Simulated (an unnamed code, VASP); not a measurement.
# Two plane-wave programs on TaSiO4

```
Ta Si O
1.0
     3.47819    0.00000    0.00000
    -1.73910    3.01220    0.00000
     0.00000    0.00000    6.31936
Ta Si O
1 1 4
Direct
  0.00000 0.00000 0.50000
  0.00000 0.00000 0.00000
  0.00000 0.00000 0.80464
  0.00000 0.00000 0.19536
  0.33333 0.66667 0.50000
  0.66667 0.33333 0.50000
```

Alike in both runs: task single point; functional PBE; k mesh 6 × 6 × 4; occupations gaussian, width 0.1 eV; no spin polarisation.

```csv
,VASP,unnamed code
version,VASP 6.6.1,unnamed code
potentials or method,"VASP PAW PBE potentials, release 64 (Ta_pv, Si, O)","scalar-relativistic, plane waves, PAW"
plane-wave cutoff (eV),520,420
valence electrons in the cell,39,41
```

```csv
,VASP,unnamed code,unnamed code less VASP
gap on the k mesh at the Fermi level (eV),none,none,-
rms of the force components (eV/Å),10.739,11.453,+0.7142
```

Atom by atom the forces differ by 0.714 eV/Å (rms over components). A gap of «none» marks a metal or a gap that the smearing closes. The two sets of potentials don't hold the same shells in valence.

Caveats: an odd number of electrons without spin polarisation forces a metal; a magnetic or distorted state may lie lower. Spin-orbit coupling is left out, which matters for the levels of Ta.

Time and hardware:

- unnamed code: 2.6 s of wall time on 1 thread of an Arm Neoverse V2, started by `dft run input.yaml --threads 1 --pin off --max-ram 2560MiB --backend cpu --events-out ev --progress --plain --runs-dir out`.

Each time is that of a single run on a host shared with other jobs, which can slow it. A time includes anything else that the run computed. The unnamed code was a development build.
